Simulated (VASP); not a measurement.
# CaSnSe3 (P4mm) in VASP: single point with PBEsol

Aim: the single point of CaSnSe3 with PBEsol.

Program: VASP 6.6.1. These are calculated values, not measurements. Logs are shortened: lines on timing, memory, paths and dates and some standing lists are left out, and cuts for length are marked.

## (1) The cell of the first run

The structure is tetragonal, space group P4mm (No. 99). The conventional cell has a = 5.209 Å, b = 5.209 Å, c = 5.209 Å, α = 90.00°, β = 90.00°, γ = 90.00°. Ca (site symmetry 4mm) has 12 Se at 3.28 to 4.13 Å and 4 Sn at 4.29 Å within 4.3 Å. Sn (site symmetry 4mm) has 6 Se at 2.56 to 2.65 Å within 3.4 Å. Within 3.4 Å of Se (site symmetry 2mm) lie 2 Sn at 2.61 Å and 2 Ca at 3.28 Å. Se (site symmetry 4mm) has 2 Sn at 2.56 to 2.65 Å within 3.4 Å.

## (2) Single point, PBEsol (mode frozen in, largest shift 0.45 Å)

Input file INCAR:

```
SYSTEM = CaSnSe3
  ALGO = Normal
  EDIFF = 1E-6
  ENCUT = 520
  GGA = PS
  ISIF = 2
  ISMEAR = 1
  LASPH = .True.
  LCHARG = .False.
  LREAL = .False.
  LWAVE = .False.
  NBANDS = 29
  NELM = 100
  PREC = Accurate
  SIGMA = 0.2
```

Input file KPOINTS:

```
k-points
0
Gamma
  8 8 8
  0 0 0
```

Input file POSCAR:

```
CaSnSe3
1.0
    5.2086939713      0.0000000000      0.0000000000
    0.0000000000      5.2086939713      0.0000000000
    0.0000000000      0.0000000000      5.2086939713
Ca Sn Se
1 1 3
Direct
    0.0000000000     -0.0863940179      0.0000000000
    0.5000000000      0.4907342376      0.5000000000
    0.5000000000      0.5294043521      0.0000000000
    0.5000000000     -0.0010351151      0.5000000000
    0.0000000000      0.5294043521      0.5000000000
```

Potentials or basis: VASP PAW PBE potentials, release 64 (Ca_sv, Sn_d, Se).

Launch:

```
cat potpaw_PBE.64/Ca_sv/POTCAR potpaw_PBE.64/Sn_d/POTCAR potpaw_PBE.64/Se/POTCAR > POTCAR
mpirun -np 1 vasp_std > vasp.out
```

OUTCAR:

```text
SYSTEM = CaSnSe3
   EDIFF = 1E-6
   ENCUT = 520
   GGA = PS
   ISIF = 2
   ISMEAR = 1
   LASPH = .True.
   LREAL = .False.
   NELM = 100
   PREC = Accurate

 ion  position               nearest neighbor table
   1  0.000  0.914  0.000-
   2  0.500  0.491  0.500-   4 2.56   3 2.61   5 2.61   3 2.61   5 2.61   4 2.65
   3  0.500  0.529  0.000-   2 2.61   2 2.61
   4  0.500  0.999  0.500-   2 2.56   2 2.65
   5  0.000  0.529  0.500-   2 2.61   2 2.61

  LATTYP: Found a simple cubic cell.
 ALAT       =     5.2086939713

  Lattice vectors:

 A1 = (   5.2086939713,   0.0000000000,   0.0000000000)
 A2 = (   0.0000000000,   5.2086939713,   0.0000000000)
 A3 = (   0.0000000000,   0.0000000000,   5.2086939713)

Analysis of symmetry for initial positions (statically):
=====================================================================
 Subroutine PRICEL returns:
 Original cell was already a primitive cell.

 Routine SETGRP: Setting up the symmetry group for a
 simple cubic supercell.

 Subroutine GETGRP returns: Found  8 space group operations
 (whereof  8 operations were pure point group operations)
 out of a pool of 48 trial point group operations.

The static configuration has the point symmetry C_4v.

Analysis of symmetry for dynamics (positions and initial velocities):
=====================================================================
 Subroutine PRICEL returns:
 Original cell was already a primitive cell.

 Routine SETGRP: Setting up the symmetry group for a
 simple cubic supercell.

 Subroutine GETGRP returns: Found  8 space group operations
 (whereof  8 operations were pure point group operations)
 out of a pool of 48 trial point group operations.

The dynamic configuration has the point symmetry C_4v.

 Subroutine INISYM returns: Found  8 space group operations
 (whereof  8 operations are pure point group operations),
 and found     1 'primitive' translations

----------------------------------------------------------------------------------------

                                     Primitive cell

  volume of cell :     141.3144

  direct lattice vectors                    reciprocal lattice vectors
     5.208693971  0.000000000  0.000000000     0.191986706  0.000000000  0.000000000
     0.000000000  5.208693971  0.000000000     0.000000000  0.191986706  0.000000000
     0.000000000  0.000000000  5.208693971     0.000000000  0.000000000  0.191986706

  length of vectors
     5.208693971  5.208693971  5.208693971     0.191986706  0.191986706  0.191986706

  position of ions in fractional coordinates (direct lattice)
     0.000000000  0.913605982  0.000000000
     0.500000000  0.490734238  0.500000000
     0.500000000  0.529404352  0.000000000
     0.500000000  0.998964885  0.500000000
     0.000000000  0.529404352  0.500000000

  ion indices of the primitive-cell ions
   primitive index   ion index
                 1           1
                 2           2
                 3           3
                 4           4
                 5           5

----------------------------------------------------------------------------------------

 KPOINTS: k-points

Automatic generation of k-mesh.
 Grid dimensions read from file:
 generate k-points for:    8    8    8

 Generating k-lattice:

  Cartesian coordinates                     Fractional coordinates (reciprocal lattice)
     0.023998338  0.000000000  0.000000000     0.125000000  0.000000000  0.000000000
     0.000000000  0.023998338  0.000000000     0.000000000  0.125000000  0.000000000
     0.000000000  0.000000000  0.023998338     0.000000000  0.000000000  0.125000000

  Length of vectors
     0.023998338  0.023998338  0.023998338

  Shift w.r.t. Gamma in fractional coordinates (k-lattice)
     0.000000000  0.000000000  0.000000000

 Subroutine IBZKPT returns following result:
 ===========================================

 Found     75 irreducible k-points:

 Following reciprocal coordinates:
            Coordinates               Weight
  0.000000  0.000000  0.000000      1.000000
  0.125000  0.000000  0.000000      4.000000
  0.000000  0.125000  0.000000      2.000000
  0.250000  0.000000  0.000000      4.000000
  0.000000  0.250000  0.000000      2.000000
  0.375000  0.000000  0.000000      4.000000
[... 16 lines left out ...]
  0.375000  0.250000  0.000000      8.000000
  0.000000  0.375000  0.250000      8.000000
 [... further k-points ...]
   k-points           NKPTS =     75   k-points in BZ     NKDIM =     75   number of bands    NBANDS=     29
   number of dos      NEDOS =    301   number of ions     NIONS =      5
   total plane-waves  NPLWV =  64000
   dimension x,y,z NGX =    40 NGY =   40 NGZ =   40
   dimension x,y,z NGXF=    80 NGYF=   80 NGZF=   80
   ions per type =               1   1   3
   NGX,Y,Z   is equivalent  to a cutoff of  12.77, 12.77, 12.77 a.u.
   NGXF,Y,Z  is equivalent  to a cutoff of  25.53, 25.53, 25.53 a.u.
 SYSTEM =  CaSnSe3
   PREC   = accura    normal or accurate (medium, high low for compatibility)
   ISTART =      0    job   : 0-new  1-cont  2-samecut
   ICHARG =      2    charge: 1-file 2-atom 10-const
   ISPIN  =      1    spin polarized calculation?
   LNONCOLLINEAR =      F non collinear calculations
   LSORBIT =      F    spin-orbit coupling
   LASPH  =      T    aspherical Exc in radial PAW
   ENCUT  =  520.0 eV  38.22 Ry    6.18 a.u.   9.68  9.68  9.68*2*pi/ulx,y,z
   NELM   =    100;   NELMIN=  2; NELMDL= -5     # of ELM steps
   EDIFF  = 0.1E-05   stopping-criterion for ELM
   LREAL  =      F    real-space projection
   EDIFFG = 0.1E-04   stopping-criterion for IOM
   NSW    =      0    number of steps for IOM
   IBRION =     -1    ionic relax: 0-MD 1-quasi-New 2-CG
   NFREE  =      0    steps in history (QN), initial steepest desc. (CG)
   ISIF   =      2    stress and relaxation
   ISYM   =      2    0-nonsym 1-usesym 2-fastsym
   POTIM  = 0.5000    time-step for ionic-motion
   TEBEG  =    0.0;   TEEND  =   0.0 temperature during run
   PSTRESS=    0.0 pullay stress
   NELECT =      42.0000    total number of electrons
   NUPDOWN=      -1.0000    fix difference up-down
   EMIN   =  10.00;   EMAX   =-10.00  energy-range for DOS
   EFERMI =   0.00;   METHOD = LEGACY
   ISMEAR =     1;   SIGMA  =   0.20  broadening in eV -4-tet -1-fermi 0-gaus
   EFERMI_NEDOS =   21; number of points for ismear=-14 and -15
   IALGO  =     38    algorithm
   IMIX   =      4    mixing-type and parameters
     AMIX     =   0.40;   BMIX     =  1.00
     AMIX_MAG =   1.60;   BMIX_MAG =  1.00
  volume/ion in A,a.u.               =      28.26       190.73
  Fermi-wavevector in a.u.,A,eV,Ry     =   1.092519  2.064562 16.239890  1.193598
  Thomas-Fermi vector in A             =   2.228786
   LORBIT       =      0    0 simple, 1 ext, 2 COOP (PROOUT), +10 PAW based schemes
   GGA     = PS    functional components
   LHFCALC =     F    Hartree Fock is set to
   AEXX    =    0.0000 exact exchange contribution
   IVDW    =     0    specifies the selected vdW correction
   LEPSILON=     F    determine dielectric tensor
   LRPA    =     F    only Hartree local field effects (RPA)
 non-spin polarized calculation
 Methfessel and Paxton  Order N= 1 SIGMA  =   0.20
  energy-cutoff  :      520.00
  volume of cell :      141.31
 maximum number of plane-waves:      3840
 NGX is ok and might be reduce to    40
   NGX = 19   NGY = 19   NGZ = 19

 number of electron      41.9999996 magnetization

 Free energy of the ion-electron system (eV)
  ---------------------------------------------------
  ext. energy  EPLUGINS =         0.00000000
  ---------------------------------------------------
  free energy    TOTEN  =       -20.81730082 eV

  energy without entropy =      -20.81407994  energy(sigma->0) =      -20.81622719

 E-fermi :   3.2895     XC(G=0):  -9.0854

 val. band max:        3.2803764244   @ k =   0.3750   0.2500   0.5000
 cond. band min:       3.3017090250   @ k =   0.5000   0.3750   0.3750
 fundamental gap:      0.0213326006
 Fermi energy:         3.2894605990

 k-point     1 :       0.0000    0.0000    0.0000
  band No.  band energies     occupation
      1     -38.3629      2.00000
      2     -19.4013      2.00000
      3     -19.3702      2.00000
      4     -19.3702      2.00000
      5     -18.2993      2.00000
      6     -18.2874      2.00000
[... 21 lines left out ...]
     28       6.4840     -0.00000
     29       9.2375      0.00000

 k-point     2 :       0.1250    0.0000    0.0000
  band No.  band energies     occupation
      1     -38.3629      2.00000
      2     -19.4012      2.00000
      3     -19.3707      2.00000
      4     -19.3701      2.00000
      5     -18.2988      2.00000
      6     -18.2856      2.00000
[... 21 lines left out ...]
     28       6.7238     -0.00000
     29       9.1436      0.00000

 k-point     3 :       0.0000    0.1250    0.0000
  band No.  band energies     occupation
      1     -38.3629      2.00000
      2     -19.4017      2.00000
      3     -19.3701      2.00000
      4     -19.3701      2.00000
      5     -18.2970      2.00000
      6     -18.2874      2.00000
[... 21 lines left out ...]
     28       6.6163     -0.00000
     29       9.3668      0.00000

 k-point     4 :       0.2500    0.0000    0.0000
  band No.  band energies     occupation
      1     -38.3628      2.00000
      2     -19.4010      2.00000
      3     -19.3721      2.00000
      4     -19.3700      2.00000
      5     -18.2981      2.00000
      6     -18.2810      2.00000
[... 21 lines left out ...]
     28       7.0751     -0.00000
     29       9.0194      0.00000

 k-point     5 :       0.0000    0.2500    0.0000
  band No.  band energies     occupation
      1     -38.3628      2.00000
      2     -19.4027      2.00000
      3     -19.3701      2.00000
      4     -19.3701      2.00000
      5     -18.2915      2.00000
      6     -18.2873      2.00000
[... 21 lines left out ...]
     28       6.9285     -0.00000
     29       9.0063      0.00000
[... 510 lines left out ...]
     28       7.3833      0.00000
     29       8.8689      0.00000

 k-point    22 :       0.2500    0.0000    0.2500
  band No.  band energies     occupation
      1     -38.3628      2.00000
      2     -19.4008      2.00000
      3     -19.3720      2.00000
      4     -19.3719      2.00000
      5     -18.2956      2.00000
      6     -18.2758      2.00000
[... 21 lines left out ...]
     28       7.2809     -0.00000
     29       8.8132      0.00000

 k-point    23 :       0.3750    0.2500    0.0000
  band No.  band energies     occupation
      1     -38.3628      2.00000
      2     -19.4021      2.00000
      3     -19.3733      2.00000
      4     -19.3698      2.00000
      5     -18.2906      2.00000
      6     -18.2751      2.00000
[... 21 lines left out ...]
     28       7.4070      0.00000
     29       7.9913      0.00000

 k-point    24 :       0.0000    0.3750    0.2500
  band No.  band energies     occupation
      1     -38.3628      2.00000
      2     -19.4033      2.00000
      3     -19.3718      2.00000
      4     -19.3698      2.00000
      5     -18.2863      2.00000
      6     -18.2792      2.00000
[... 21 lines left out ...]
     28       7.3756      0.00000
     29       8.0044      0.00000

 [... further k-points ...]
[... 5 lines left out ...]
  --------------------------------------------------------------------------------------
  -------------------------------------------------------------------------------------
  Total        0.3817991      1.2454102      0.3817991      0.0000000      0.0000000     -0.0000000
  in kB        4.3287152     14.1200582      4.3287152      0.0000000      0.0000000     -0.0000000
  external PRESSURE =       7.5924962 kB  Pullay stress =       0.0000000 kB

 VOLUME and BASIS-vectors are now :
 -----------------------------------------------------------------------------
  energy-cutoff  :      520.00
  volume of cell :      141.31
      direct lattice vectors                 reciprocal lattice vectors
     5.208693971  0.000000000  0.000000000     0.191986706  0.000000000  0.000000000
     0.000000000  5.208693971  0.000000000     0.000000000  0.191986706  0.000000000
     0.000000000  0.000000000  5.208693971     0.000000000  0.000000000  0.191986706

 POSITION                                       TOTAL-FORCE (eV/Angst)
 -----------------------------------------------------------------------------------
      0.00000      4.75869      0.00000         0.000000     -0.605109      0.000000
      2.60435      2.55608      2.60435        -0.000000     -0.247776     -0.000000
      2.60435      2.75751      0.00000        -0.000000      0.442775      0.000000
      2.60435      5.20330      2.60435        -0.000000     -0.032666      0.000000
      0.00000      2.75751      2.60435        -0.000000      0.442775      0.000000
 -----------------------------------------------------------------------------------
    total drift:                               -0.000000      0.000585      0.000002

  FREE ENERGIE OF THE ION-ELECTRON SYSTEM (eV)
  ---------------------------------------------------
  free  energy   TOTEN  =       -20.8173008159 eV

  energy  without entropy=      -20.8140799432  energy(sigma->0) =      -20.81622719
```

It took 2.6 min on 1 thread of AMD EPYC 9R45 (Zen 5), shared host; peak memory 0.43 GiB.

What came out:

```
Free energy            : -20.8173 eV
Pressure               : 0.8 GPa
Largest force          : 0.605 eV/Å
Band gap on the k mesh : zero (band 21 reaches 3.61 eV, above the bottom of band 22 at 2.46 eV)
```

Forces on the atoms (eV/Å):
```
Ca   0.000 -0.605  0.000
Sn   0.000 -0.248  0.000
Se   0.000  0.443  0.000
Se   0.000 -0.033  0.000
Se   0.000  0.443  0.000
```

Caveat: the cell differs from its parent crystal (mode frozen in, largest shift 0.45 Å); the PAW data sets were made with another functional, which shifts forces and pressure a little; spin-orbit coupling is left out, which moves the levels of the heavy elements.
